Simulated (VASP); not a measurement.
# InHgH3 (P4/mbm) in VASP: single point with PBE

Aim: the single point of InHgH3 with PBE.

Everything below comes from runs of VASP 6.6.1. Logs are shortened: lines on timing, memory, paths and dates and some standing lists are left out, and cuts for length are marked.

**1. The cell of the first run**

It takes space group P4/mbm (No. 127, tetragonal). Conventional cell: a = 5.820 Å, b = 5.820 Å, c = 4.116 Å, α = 90.00°, β = 90.00°, γ = 90.00°. In (site symmetry 4/m) has 12 H at 2.91 to 2.94 Å and 8 Hg at 3.56 Å within 3.8 Å. Hg (site symmetry mmm) has 4 H at 1.61 to 2.06 Å within 2.1 Å. H (site symmetry m2m) has 1 Hg at 1.61 Å within 2.1 Å. Within 2.7 Å of H (site symmetry mmm) lie 2 Hg at 2.06 Å and 4 H at 2.61 Å.

**2. Single point, PBE (atoms displaced along a vibrational mode)**

File INCAR:

```
PREC     = Accurate       # precision mode
ENCUT    = 520            # plane-wave cutoff, eV
EDIFF    = 1E-6           # SCF threshold, eV
ISMEAR   = 1              # smearing method
SIGMA    = 0.2            # smearing width, eV
LREAL    = F              # projectors in reciprocal space
LASPH    = T              # aspherical terms in the spheres
NELM     = 80             # most SCF steps
ALGO     = Normal         # electronic algorithm
ISIF     = 2              # what is computed and relaxed
LWAVE    = F              # write WAVECAR
LCHARG   = T              # write CHGCAR
GGA      = PE             # functional
LELF     = T              # ELF
LVHAR    = T            
NBANDS   = 39             # bands
```

File KPOINTS:

```
regular mesh
0
Gamma
  10 6 6
```

File POSCAR:

```
InHgH3
1.0
   -4.1155676698      0.0000000000      0.0000000000
    0.0000000000     -4.1155676698     -4.1155676698
    0.0000000000     -4.1155676698      4.1155676698
In Hg H
2 2 6
Direct
    1.0000000000      0.5000000000      0.5000000000
    1.0000000000      1.0000000000      0.0000000000
    0.5000000000      0.0000000000      0.5000000000
    0.5000000000      0.5000000000      0.0000000000
    0.5000000000      0.8046704654      0.6953295346
    0.5000000000      0.1953295346      0.3046704654
    0.5000000000      0.6953295346      0.1953295346
    0.5000000000      0.3046704654      0.8046704654
    0.0000000000      0.0000000000      0.5000000000
    0.0000000000      0.5000000000      0.0000000000
```

Potentials or basis: VASP PAW PBE potentials, release 64 (In_d, Hg, H).

On the command line:

```sh
> cat potpaw_PBE.64/In_d/POTCAR potpaw_PBE.64/Hg/POTCAR potpaw_PBE.64/H/POTCAR > POTCAR
> mpirun -np 1 vasp_std > vasp.out
```

OUTCAR:

```text
PREC = Accurate
   ENCUT = 520
   EDIFF = 1E-6
   ISMEAR = 1
   LREAL = F
   LASPH = T
   NELM = 80
   ISIF = 2
   GGA = PE

 ion  position               nearest neighbor table
   1  0.000  0.500  0.500-   3 3.56   4 3.56   4 3.56   3 3.56   3 3.56   4 3.56   4 3.56   3 3.56

   2  0.000  0.000  0.000-   3 3.56   4 3.56   3 3.56   4 3.56   3 3.56   4 3.56   3 3.56   4 3.56

   3  0.500  0.000  0.500-   5 1.61   6 1.61   9 2.06   9 2.06   1 3.56   2 3.56   1 3.56   1 3.56
                             2 3.56   2 3.56   2 3.56   1 3.56
   4  0.500  0.500  0.000-   7 1.61   8 1.61  10 2.06  10 2.06   1 3.56   1 3.56   2 3.56   1 3.56
                             2 3.56   2 3.56   1 3.56   2 3.56
   5  0.500  0.805  0.695-   3 1.61
   6  0.500  0.195  0.305-   3 1.61
   7  0.500  0.695  0.195-   4 1.61
   8  0.500  0.305  0.805-   4 1.61
   9  0.000  0.000  0.500-   3 2.06   3 2.06
  10  0.000  0.500  0.000-   4 2.06   4 2.06

  LATTYP: Found a simple tetragonal cell.
 ALAT       =     5.8202916155
 C/A-ratio  =     0.7071067812

  Lattice vectors:

 A1 = (   0.0000000000,  -4.1155676698,  -4.1155676698)
 A2 = (   0.0000000000,  -4.1155676698,   4.1155676698)
 A3 = (  -4.1155676698,   0.0000000000,   0.0000000000)

Analysis of symmetry for initial positions (statically):
=====================================================================
 Subroutine PRICEL returns:
 Original cell was already a primitive cell.

 Routine SETGRP: Setting up the symmetry group for a
 simple tetragonal supercell.

 Subroutine GETGRP returns: Found 16 space group operations
 (whereof  8 operations were pure point group operations)
 out of a pool of 16 trial point group operations.

The static configuration has the point symmetry C_4h.
 The point group associated with its full space group is D_4h.

Analysis of symmetry for dynamics (positions and initial velocities):
=====================================================================
 Subroutine PRICEL returns:
 Original cell was already a primitive cell.

 Routine SETGRP: Setting up the symmetry group for a
 simple tetragonal supercell.

 Subroutine GETGRP returns: Found 16 space group operations
 (whereof  8 operations were pure point group operations)
 out of a pool of 16 trial point group operations.

The dynamic configuration has the point symmetry C_4h.
 The point group associated with its full space group is D_4h.

 Subroutine INISYM returns: Found 16 space group operations
 (whereof  8 operations are pure point group operations),
 and found     1 'primitive' translations

----------------------------------------------------------------------------------------

                                     Primitive cell

  volume of cell :     139.4181

  direct lattice vectors                    reciprocal lattice vectors
    -4.115567670  0.000000000  0.000000000    -0.242979846  0.000000000  0.000000000
     0.000000000 -4.115567670 -4.115567670     0.000000000 -0.121489923 -0.121489923
     0.000000000 -4.115567670  4.115567670     0.000000000 -0.121489923  0.121489923

  length of vectors
     4.115567670  5.820291615  5.820291615     0.242979846  0.171812697  0.171812697

  position of ions in fractional coordinates (direct lattice)
     0.000000000  0.500000000  0.500000000
     0.000000000  0.000000000  0.000000000
     0.500000000  0.000000000  0.500000000
     0.500000000  0.500000000  0.000000000
     0.500000000  0.804670465  0.695329535
     0.500000000  0.195329535  0.304670465
     0.500000000  0.695329535  0.195329535
     0.500000000  0.304670465  0.804670465
     0.000000000  0.000000000  0.500000000
     0.000000000  0.500000000  0.000000000

  ion indices of the primitive-cell ions
   primitive index   ion index
                 1           1
                 2           2
                 3           3
                 4           4
                 5           5
                 6           6
                 7           7
                 8           8
                 9           9
                10          10

----------------------------------------------------------------------------------------

 KPOINTS: regular mesh

Automatic generation of k-mesh.
 Grid dimensions read from file:
 generate k-points for:   10    6    6

 Generating k-lattice:

  Cartesian coordinates                     Fractional coordinates (reciprocal lattice)
    -0.024297985  0.000000000  0.000000000     0.100000000  0.000000000  0.000000000
     0.000000000 -0.020248321 -0.020248321     0.000000000  0.166666667  0.000000000
     0.000000000 -0.020248321  0.020248321     0.000000000  0.000000000  0.166666667

  Length of vectors
     0.024297985  0.028635450  0.028635450

  Shift w.r.t. Gamma in fractional coordinates (k-lattice)
     0.000000000  0.000000000  0.000000000

 Subroutine IBZKPT returns following result:
 ===========================================

 Found     60 irreducible k-points:

 Following reciprocal coordinates:
            Coordinates               Weight
  0.000000  0.000000  0.000000      1.000000
  0.100000  0.000000  0.000000      2.000000
  0.200000  0.000000  0.000000      2.000000
  0.300000  0.000000  0.000000      2.000000
  0.400000  0.000000  0.000000      2.000000
  0.500000  0.000000  0.000000      1.000000
[... 16 lines left out ...]
  0.400000  0.500000  0.000000      4.000000
  0.500000  0.500000  0.000000      2.000000
 [... further k-points ...]
   k-points           NKPTS =     60   k-points in BZ     NKDIM =     60   number of bands    NBANDS=     39
   number of dos      NEDOS =    301   number of ions     NIONS =     10
   total plane-waves  NPLWV =  73728
   dimension x,y,z NGX =    32 NGY =   48 NGZ =   48
   dimension x,y,z NGXF=    64 NGYF=   96 NGZF=   96
   ions per type =               2   2   6
   NGX,Y,Z   is equivalent  to a cutoff of  12.93, 13.71, 13.71 a.u.
   NGXF,Y,Z  is equivalent  to a cutoff of  25.85, 27.42, 27.42 a.u.
 SYSTEM =  unknown system
   PREC   = accura    normal or accurate (medium, high low for compatibility)
   ISTART =      0    job   : 0-new  1-cont  2-samecut
   ICHARG =      2    charge: 1-file 2-atom 10-const
   ISPIN  =      1    spin polarized calculation?
   LNONCOLLINEAR =      F non collinear calculations
   LSORBIT =      F    spin-orbit coupling
   LASPH  =      T    aspherical Exc in radial PAW
   ENCUT  =  520.0 eV  38.22 Ry    6.18 a.u.   7.65 10.82 10.82*2*pi/ulx,y,z
   NELM   =     80;   NELMIN=  2; NELMDL= -5     # of ELM steps
   EDIFF  = 0.1E-05   stopping-criterion for ELM
   LREAL  =      F    real-space projection
   EDIFFG = 0.1E-04   stopping-criterion for IOM
   NSW    =      0    number of steps for IOM
   IBRION =     -1    ionic relax: 0-MD 1-quasi-New 2-CG
   NFREE  =      0    steps in history (QN), initial steepest desc. (CG)
   ISIF   =      2    stress and relaxation
   ISYM   =      2    0-nonsym 1-usesym 2-fastsym
   POTIM  = 0.5000    time-step for ionic-motion
   TEBEG  =    0.0;   TEEND  =   0.0 temperature during run
   PSTRESS=    0.0 pullay stress
   NELECT =      56.0000    total number of electrons
   NUPDOWN=      -1.0000    fix difference up-down
   EMIN   =  10.00;   EMAX   =-10.00  energy-range for DOS
   EFERMI =   0.00;   METHOD = LEGACY
   ISMEAR =     1;   SIGMA  =   0.20  broadening in eV -4-tet -1-fermi 0-gaus
   EFERMI_NEDOS =   21; number of points for ismear=-14 and -15
   IALGO  =     38    algorithm
   IMIX   =      4    mixing-type and parameters
     AMIX     =   0.40;   BMIX     =  1.00
     AMIX_MAG =   1.60;   BMIX_MAG =  1.00
  volume/ion in A,a.u.               =      13.94        94.08
  Fermi-wavevector in a.u.,A,eV,Ry     =   1.207900  2.282601 19.851215  1.459023
  Thomas-Fermi vector in A             =   2.343524
   LORBIT       =      0    0 simple, 1 ext, 2 COOP (PROOUT), +10 PAW based schemes
   GGA     = PE    functional components
   LHFCALC =     F    Hartree Fock is set to
   AEXX    =    0.0000 exact exchange contribution
   IVDW    =     0    specifies the selected vdW correction
   LEPSILON=     F    determine dielectric tensor
   LRPA    =     F    only Hartree local field effects (RPA)
 non-spin polarized calculation
 Methfessel and Paxton  Order N= 1 SIGMA  =   0.20
  energy-cutoff  :      520.00
  volume of cell :      139.42
 maximum number of plane-waves:      3848
 NGX is ok and might be reduce to    32
   NGX = 15   NGY = 21   NGZ = 21

 number of electron      55.9999987 magnetization

 Free energy of the ion-electron system (eV)
  ---------------------------------------------------
  ext. energy  EPLUGINS =         0.00000000
  ---------------------------------------------------
  free energy    TOTEN  =       -20.38456152 eV

  energy without entropy =      -20.38388850  energy(sigma->0) =      -20.38433718

 E-fermi :   4.2359     XC(G=0):  -9.6406

 val. band max:        4.2332326059   @ k =   0.2000   0.1667   0.0000
 cond. band min:       4.2667829190   @ k =   0.5000   0.0000   0.0000
 fundamental gap:      0.0335503132
 Fermi energy:         4.2359054703

 k-point     1 :       0.0000    0.0000    0.0000
  band No.  band energies     occupation
      1     -11.0322      2.00000
      2     -11.0264      2.00000
      3     -11.0173      2.00000
      4     -11.0012      2.00000
      5     -10.9902      2.00000
      6     -10.9902      2.00000
[... 31 lines left out ...]
     38      12.0221      0.00000
     39      12.0221      0.00000

 k-point     2 :       0.1000    0.0000    0.0000
  band No.  band energies     occupation
      1     -11.0273      2.00000
      2     -11.0254      2.00000
      3     -11.0162      2.00000
      4     -10.9962      2.00000
      5     -10.9926      2.00000
      6     -10.9926      2.00000
[... 913 lines left out ...]
     38      11.6512      0.00000
     39      13.0898      0.00000

 k-point    24 :       0.5000    0.5000    0.0000
  band No.  band energies     occupation
      1     -11.0095      2.00000
      2     -11.0095      2.00000
      3     -11.0028      2.00000
      4     -11.0028      2.00000
      5     -10.9821      2.00000
      6     -10.9821      2.00000
[... 31 lines left out ...]
     38      11.8323      0.00000
     39      13.2973      0.00000

 [... further k-points ...]
[... 5 lines left out ...]
  --------------------------------------------------------------------------------------
  -------------------------------------------------------------------------------------
  Total        4.2281077      7.4376058      7.4376058      0.0000000      0.0000000     -0.0000000
  in kB       48.5889356     85.4721251     85.4721251      0.0000000      0.0000000     -0.0000000
  external PRESSURE =      73.1777286 kB  Pullay stress =       0.0000000 kB

 VOLUME and BASIS-vectors are now :
 -----------------------------------------------------------------------------
  energy-cutoff  :      520.00
  volume of cell :      139.42
      direct lattice vectors                 reciprocal lattice vectors
    -4.115567670  0.000000000  0.000000000    -0.242979846  0.000000000  0.000000000
     0.000000000 -4.115567670 -4.115567670     0.000000000 -0.121489923 -0.121489923
     0.000000000 -4.115567670  4.115567670     0.000000000 -0.121489923  0.121489923

 POSITION                                       TOTAL-FORCE (eV/Angst)
 -----------------------------------------------------------------------------------
      0.00000     -4.11557      0.00000        -0.000000     -0.000000     -0.000000
      0.00000      0.00000      0.00000        -0.000000     -0.000000     -0.000000
     -2.05778     -2.05778      2.05778        -0.000000      0.000000     -0.000000
     -2.05778     -2.05778     -2.05778        -0.000000     -0.000000     -0.000000
     -2.05778     -6.17335     -0.45000         0.000000     -0.000000      1.734960
     -2.05778     -2.05778      0.45000         0.000000     -0.000000     -1.734960
     -2.05778     -3.66557     -2.05778         0.000000     -1.734960     -0.000000
     -2.05778     -4.56557      2.05778        -0.000000      1.734960     -0.000000
      0.00000     -2.05778      2.05778        -0.000000      0.000000     -0.000000
      0.00000     -2.05778     -2.05778        -0.000000     -0.000000     -0.000000
 -----------------------------------------------------------------------------------
    total drift:                               -0.000000      0.000000     -0.000000

  FREE ENERGIE OF THE ION-ELECTRON SYSTEM (eV)
  ---------------------------------------------------
  free  energy   TOTEN  =       -20.3845615174 eV

  energy  without entropy=      -20.3838884967  energy(sigma->0) =      -20.38433718
```

It took 6.2 min on 1 thread of AMD EPYC 7R43 (Zen 3), shared host; peak memory 0.41 GiB.

Results:

```
Free energy            : -20.3846 eV
Pressure               : 7.3 GPa
Largest force          : 1.735 eV/Å
Band gap on the k mesh : zero (bands 28 and 29 overlap by 1.02 eV)
```

Forces on the atoms (eV/Å):
```
In   0.000  0.000  0.000
In   0.000  0.000  0.000
Hg   0.000  0.000  0.000
Hg   0.000  0.000  0.000
H    0.000  0.000  1.735
H    0.000  0.000 -1.735
H    0.000 -1.735  0.000
H    0.000  1.735  0.000
H    0.000  0.000  0.000
H    0.000  0.000  0.000
```

Stress tensor (GPa, compression positive):
```
4.86 0.00 0.00
0.00 8.55 0.00
0.00 0.00 8.55
```

Caveat: the cell differs from its parent crystal (atoms displaced along a vibrational mode); the cell stands under pressure; spin-orbit coupling is left out, which moves the levels of the heavy elements; forces of over 1 eV/Å act on the atoms, so gaps and moduli don't describe the material at rest.

The gap in the log of VASP goes by the Fermi energy; the results here count the filled bands.